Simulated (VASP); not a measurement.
## Li: Li into a neighbouring Li vacancy

Aim: the barrier for one hop in Li: Li into a neighbouring Li vacancy.

Program: VASP 6.6.1. Level of theory: PBEsol; plane waves and PAW (Li). Results are calculated unless marked as measured.

### 1. The host crystal

The structure is cubic, space group Im-3m (No. 229). Conventional cell: a = 3.490 Å, b = 3.490 Å, c = 3.490 Å, α = 90.00°, β = 90.00°, γ = 90.00°. Nearest to Li lie 8 Li at 3.02 Å.

As a file:

```cif
data_structure
_symmetry_space_group_name_H-M 'Im-3m'
_symmetry_Int_Tables_number 229
_cell_length_a 3.4900
_cell_length_b 3.4900
_cell_length_c 3.4900
_cell_angle_alpha 90.000
_cell_angle_beta 90.000
_cell_angle_gamma 90.000
_cell_volume 42.51
loop_
_atom_site_label
_atom_site_type_symbol
_atom_site_symmetry_multiplicity
_atom_site_Wyckoff_symbol
_atom_site_fract_x
_atom_site_fract_y
_atom_site_fract_z
_atom_site_occupancy
Li1 Li 2 a 0.00000 0.00000 0.00000 1
```

### 2. Relax the host

The later steps need the crystal at this functional's own lattice; a raised cutoff keeps the stress reliable while the cell changes.

The input, INCAR:

```
SYSTEM = Li
PREC = Accurate
ENCUT = 350
EDIFF = 1E-06
NELM = 120
ISMEAR = 1
SIGMA = 0.15
LREAL = .FALSE.
ALGO = Normal
GGA = PS
NBANDS = 6
LORBIT = 11
LWAVE = .FALSE.
LCHARG = .FALSE.
KPAR = 6
IBRION = 2
NSW = 40
ISIF = 3
EDIFFG = -0.02
POTIM = 0.4
```

The input, POSCAR:

```
Li
1.0
   -1.7450000000      1.7450000000      1.7450000000
    1.7450000000     -1.7450000000      1.7450000000
    1.7450000000      1.7450000000     -1.7450000000
Li
1
Direct
    0.0000000000      0.0000000000      0.0000000000
```

The input, KPOINTS:

```
Automatic mesh
0
Gamma
13 13 13
0 0 0
```

Potentials, in the order of the species: Li (PBE family, release 64).

The run is started by

```sh
> mpirun -np 6 vasp_std
```

Output:

```text
[banner, memory and clock lines left out]
running    6 mpi-ranks, on    1 nodes
 distrk:  each k-point on    1 cores,    6 groups
 distr:  one band on    1 cores,    1 groups

 POSCAR found type information on POSCAR Li
 POSCAR found :  1 types and       1 ions
|                                                                             |
|           W    W    AA    RRRRR   N    N  II  N    N   GGGG   !!!           |
|           W    W   A  A   R    R  NN   N  II  NN   N  G    G  !!!           |
|           W    W  A    A  R    R  N N  N  II  N N  N  G       !!!           |
|           W WW W  AAAAAA  RRRRR   N  N N  II  N  N N  G  GGG   !            |
|           WW  WW  A    A  R   R   N   NN  II  N   NN  G    G                |
|           W    W  A    A  R    R  N    N  II  N    N   GGGG   !!!           |
|                                                                             |
|     For optimal performance we recommend to set                             |
|       NCORE = 2 up to number-of-cores-per-socket                            |
|     NCORE specifies how many cores store one orbital (NPAR=cpu/NCORE).      |
|     This setting can greatly improve the performance of VASP for DFT.       |
|     The default, NCORE=1 might be grossly inefficient on modern             |
|     multi-core architectures or massively parallel machines. Do your        |
|     Unfortunately you need to use the default for GW and RPA                |
|     calculations (for HF NCORE is supported but not extensively tested      |
|     yet).                                                                   |
|                                                                             |

|                                                                             |
|               ----> ADVICE to this user running VASP <----                  |
|                                                                             |
|     You enforced a specific xc type in the INCAR file but a different       |
|     [... a line on the potential file left out ...]
|     I HOPE YOU KNOW WHAT YOU ARE DOING!                                     |
|                                                                             |

 LDA part: xc-table for (Slater+PW92), standard interpolation
 POSCAR, INCAR and KPOINTS ok, starting setup
 FFT: planning ... GRIDC
 FFT: planning ... GRID_SOFT
 FFT: planning ... GRID
 WAVECAR not read
 entering main loop
       N       E                     dE             d eps       ncg     rms          rms(c)
DAV:   1    -0.184808872228E+01   -0.18481E+01   -0.13717E+02  1140   0.363E+01
DAV:   2    -0.195876844784E+01   -0.11068E+00   -0.10655E+00  1338   0.373E+00
DAV:   3    -0.195906830736E+01   -0.29986E-03   -0.29977E-03  1152   0.184E-01
DAV:   4    -0.195906872233E+01   -0.41497E-06   -0.41498E-06  1314   0.513E-03
DAV:   5    -0.195906872440E+01   -0.20645E-08   -0.20644E-08  1110   0.244E-04    0.138E-01
DAV:   6    -0.195826428231E+01    0.80444E-03   -0.22633E-05  1086   0.180E-02    0.902E-02
DAV:   7    -0.195777404794E+01    0.49023E-03   -0.60713E-05  1026   0.315E-02    0.415E-03
DAV:   8    -0.195776338241E+01    0.10666E-04   -0.70256E-07  1152   0.319E-03    0.193E-03
DAV:   9    -0.195776036487E+01    0.30175E-05   -0.30347E-07   882   0.206E-03    0.779E-05
DAV:  10    -0.195776037533E+01   -0.10459E-07   -0.29464E-09   504   0.201E-04
   1 F= -.19577604E+01 E0= -.19578932E+01  d E =-.195776E+01
 curvature:   0.00 expect dE= 0.000E+00 dE for cont linesearch  0.000E+00
 trial: gam= 0.00000 g(F)=  0.676E-67 g(S)=  0.599E-03 ort = 0.000E+00 (trialstep = 0.100E+01)
 search vector abs. value=  0.599E-03
 bond charge predicted
       N       E                     dE             d eps       ncg     rms          rms(c)
DAV:   1    -0.195830335169E+01   -0.54299E-03   -0.20250E-04  1038   0.488E-02    0.240E-03
DAV:   2    -0.195830340131E+01   -0.49620E-07   -0.19081E-06  1122   0.761E-03
   2 F= -.19583034E+01 E0= -.19584387E+01  d E =-.543026E-03
 ZBRENT: can't locate minimum, use default step
 trial-energy change:   -0.000543  1 .order   -0.000541   -0.000599   -0.000484
 step:   4.0000(harm=  5.1862)  dis= 0.00000  next Energy=    -1.959314 (dE=-0.155E-02)
 bond charge predicted
       N       E                     dE             d eps       ncg     rms          rms(c)
DAV:   1    -0.195923835110E+01   -0.93500E-03   -0.18852E-03  1044   0.150E-01    0.727E-03
DAV:   2    -0.195923739997E+01    0.95112E-06   -0.16499E-05  1122   0.225E-02    0.432E-03
DAV:   3    -0.195923655798E+01    0.84200E-06   -0.10456E-06  1164   0.388E-03
   3 F= -.19592366E+01 E0= -.19593792E+01  d E =-.147618E-02
 curvature:  -2.38 expect dE=-0.681E-04 dE for cont linesearch -0.681E-04
 trial: gam=-0.17068 g(F)=  0.727E-67 g(S)=  0.286E-04 ort = 0.131E-03 (trialstep = 0.160E+01)
 search vector abs. value=  0.136E-05
 reached required accuracy - stopping structural energy minimisation
```

It took 3 s on 6 MPI ranks of AMD EPYC 7R43, shared host; peak memory 0.51 GiB.

The logs omit lines about the potential files and the build; timing stands in the text.

OUTCAR, selected parts (step 2):

```text
ion  position               nearest neighbor table
   1  0.000  0.000  0.000-

  LATTYP: Found a body centered cubic cell.
 ALAT       =     3.4900000000

 Subroutine GETGRP returns: Found 48 space group operations
 (whereof 48 operations were pure point group operations)

The static configuration has the point symmetry O_h .

 Found     84 irreducible k-points:

   k-points           NKPTS =     84   k-points in BZ     NKDIM =     84   number of bands    NBANDS=      6

   dimension x,y,z NGX =    18 NGY =   18 NGZ =   18
   dimension x,y,z NGXF=    36 NGYF=   36 NGZF=   36

   ENCUT  =  350.0 eV  25.72 Ry    5.07 a.u.   4.61  4.61  4.61*2*pi/ulx,y,z

   NELECT =       1.0000    total number of electrons

 k-points in reciprocal lattice and weights: Automatic mesh
   0.00000000  0.00000000  0.00000000       0.000
   0.07692308  0.00000000  0.00000000       0.005
   0.15384615  0.00000000  0.00000000       0.005
   0.23076923  0.00000000  0.00000000       0.005
   0.30769231  0.00000000  0.00000000       0.005
   0.38461538  0.00000000  0.00000000       0.005
   0.46153846  0.00000000  0.00000000       0.005
   0.07692308  0.07692308  0.00000000       0.011
   0.15384615  0.07692308 -0.00000000       0.022
[...]
-0.46153846 -0.46153846  0.38461538       0.004
  -0.46153846  0.46153846  0.46153846       0.003

 average (electrostatic) potential at core
       1 -30.2438

 E-fermi :   0.4342

 k-point     1 :       0.0000    0.0000    0.0000
  band No.  band energies     occupation
      1      -3.1820      2.00000
      2      14.9779      0.00000
      3      14.9779      0.00000
      4      14.9779      0.00000
      5      19.5412      0.00000
      6      19.5412      0.00000

 k-point     2 :       0.0769    0.0000    0.0000
  band No.  band energies     occupation
      1      -3.0701      2.00000
      2      14.1782      0.00000
      3      14.4144      0.00000
      4      14.7733      0.00000
      5      18.1187      0.00000
      6      18.2930      0.00000

 k-point     3 :       0.1538    0.0000    0.0000
  band No.  band energies     occupation
      1      -2.7341      2.00000
      2      12.0599      0.00000
      3      13.3547      0.00000
      4      14.2215      0.00000
      5      16.8503      0.00000
      6      17.2141      0.00000

  Total       -0.0157080     -0.0157080     -0.0157080      0.0000000      0.0000000      0.0000000
  in kB       -1.2244361     -1.2244361     -1.2244361      0.0000000      0.0000000      0.0000000
  external PRESSURE =      -1.2244361 kB  Pullay stress =       0.0000000 kB

  energy-cutoff  :      350.00
  volume of cell :       20.55
      direct lattice vectors                 reciprocal lattice vectors
    -1.725621143  1.725621143  1.725621143     0.000000000  0.289750738  0.289750738
     1.725621143 -1.725621143  1.725621143     0.289750738  0.000000000  0.289750738
     1.725621143  1.725621143 -1.725621143     0.289750738  0.289750738  0.000000000

 POSITION                                       TOTAL-FORCE (eV/Angst)
 -----------------------------------------------------------------------------------
      0.00000     -0.00000      0.00000        -0.000000      0.000000     -0.000000
 -----------------------------------------------------------------------------------
    total drift:                               -0.000000     -0.000000      0.000000

  FREE ENERGIE OF THE ION-ELECTRON SYSTEM (eV)
  ---------------------------------------------------
  free  energy   TOTEN  =        -1.9592365580 eV

  energy  without entropy=       -1.9596643395  energy(sigma->0) =       -1.95937915

 reached required accuracy - stopping structural energy minimisation

 total charge
# of ion       s       p       d       tot
------------------------------------------
    1        0.114   0.098   0.000   0.212

[... 3 further parts left out ...]
```

CONTCAR:

```
Li
   1.00000000000000
    -1.7256211432058219    1.7256211432058219    1.7256211432058219
     1.7256211432058219   -1.7256211432058219    1.7256211432058219
     1.7256211432058219    1.7256211432058219   -1.7256211432058219
  Li
     1
Direct
     0.0000000000000000    0.0000000000000000    0.0000000000000000
```

This run has no spin polarisation. Its electron count is odd, so without a moment it is a metal by construction. The PAW data sets were made with PBE, which is usual practice but a small mismatch for other functionals. The run keeps the 48 symmetry operations of its start, so it cannot find a distortion of lower symmetry.

Relaxation path:

| step | energy less that of the first step (eV) | largest force (eV/Å) | pressure (GPa) | volume (Å³) |
| --- | --- | --- | --- | --- |
| 1 | 0.0000 | 0.0000 | -0.54 | 21.25 |
| 2 | -0.0005 | 0.0000 | -0.44 | 21.08 |
| 3 | -0.0015 | 0.0000 | -0.12 | 20.55 |

| conventional cell, symmetrised | before | after | change |
| --- | --- | --- | --- |
| a (Å) | 3.490 | 3.451 | -1.1 % |
| b (Å) | 3.490 | 3.451 | -1.1 % |
| c (Å) | 3.490 | 3.451 | -1.1 % |
| volume (Å³/atom) | 21.25 | 20.55 | -3.3 % |

Final coordinates:

```xyz
1
Lattice="-1.7256 1.7256 1.7256 1.7256 -1.7256 1.7256 1.7256 1.7256 -1.7256" Properties=species:S:1:pos:R:3 pbc="T T T"
Li    0.0000    0.0000    0.0000
```

This step gave:

```yaml
electronic_cycles: 15
electrons: 1
free_energy_toten: -1.959 eV
energy_at_zero_smearing: -1.959 eV
fermi_energy: 0.4342 eV
metallic: yes
```

The run ended after 3 ionic steps, 0.001 eV below its first step, once forces and stress met EDIFFG = -0.02.

(Part 1 of 5 ends here.)

[Lines on the potential files, build, host, timing and source positions are cut from VASP's logs without a mark.]

[Logs are printed without paths, hosts, clocks, repeated set-up lines and the standing remarks that a program may print on its own settings, such as how far it seeks lower states.]

[Hosts, paths, dates, database ids (printed as entryN), source tags and the programs' standing remarks are cut or masked in the printed files.]

[Runs that stopped without an error message from VASP are left out.]
